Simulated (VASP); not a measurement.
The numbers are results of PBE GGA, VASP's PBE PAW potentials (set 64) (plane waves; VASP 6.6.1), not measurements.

A VASP calculation is set up with these files.

### INCAR
```
LMAXMIX  =  4
NELECT  =  23.98
LWAVE  =  .FALSE.
EDIFF  =  1E-6
LCHARG  =  .FALSE.
LASPH  =  .TRUE.   # aspherical one-centre terms
GGA  =  PE   # PBE
SYSTEM  =  BaF2
ISIF  =  2
PREC  =  Accurate
NELM  =  100
ENCUT  =  520
LREAL  =  .FALSE.   # projection in real space or not
SIGMA  =  0.05   # width (eV)
ISMEAR  =  0   # Gaussian
ALGO  =  Normal
```

**POSCAR**
```
BaF2
1
    0.0000000000     3.0367420000     3.0807170000
    3.1050970000     0.0000000000     3.0807170000
    3.1050970000     3.0367420000     0.0000000000
Ba F
1 2
Direct
  0.0000000000   0.0000000000   0.0000000000
  0.2500000000   0.2500000000   0.2500000000
  0.7458980000   0.7541020000   0.7541020000
```

KPOINTS:
```
kpoints
0
gamma
  6 6 6
```

POTCAR, in this order: Ba_sv F (PBE.64 set). Program: vasp_std.

The cell is charged, with a uniform compensating background. Unless said otherwise, spin-orbit coupling is left out, though it shifts the bands of the heavy elements here.

**Question.** What does the run give for the energy per atom (σ→0), pressure, largest force, band gap (on the k-mesh)?

**Answer.** 
```json
{
  "energy per atom (σ→0)": "-5.678 eV/atom",
  "band gap (on the k-mesh)": "none (metal, semimetal or under 0.01 eV)",
  "pressure": "3.88 GPa",
  "largest_force": "0.087 eV/Å"
}
```

File OSZICAR:
```
...
DAV:   7    -0.170066307761E+02   -0.60516E-02   -0.39475E-01  2728   0.558E+00    0.230E+00
DAV:   8    -0.170256208906E+02   -0.18990E-01   -0.59867E-02  2424   0.294E+00    0.312E-01
DAV:   9    -0.170328199267E+02   -0.71990E-02   -0.18132E-02  2584   0.986E-01    0.147E-01
DAV:  10    -0.170352633291E+02   -0.24434E-02   -0.39415E-03  2176   0.473E-01    0.459E-02
DAV:  11    -0.170352766172E+02   -0.13288E-04   -0.42622E-04  3048   0.167E-01    0.257E-02
DAV:  12    -0.170352820611E+02   -0.54439E-05   -0.88478E-05  2192   0.719E-02    0.283E-03
DAV:  13    -0.170352828278E+02   -0.76674E-06   -0.28001E-06  2888   0.119E-02
   1 F= -.17035283E+02 E0= -.17034561E+02  d E =-.144425E-02
```

The compound is BaF2 in the fluorite structure. The cell is slightly strained from cubic and was not relaxed at this level, and atoms are displaced from their ideal sites. NELECT leaves the cell 0.02 electrons short of neutral, so the Fermi level lies just inside the valence band and the run counts as a metal. The wide gap between the valence and conduction bands is still there: BaF2 itself is an insulator. The run is one of a series of settings (NELECT = 23.98 against the base run), some of them coarse on purpose.
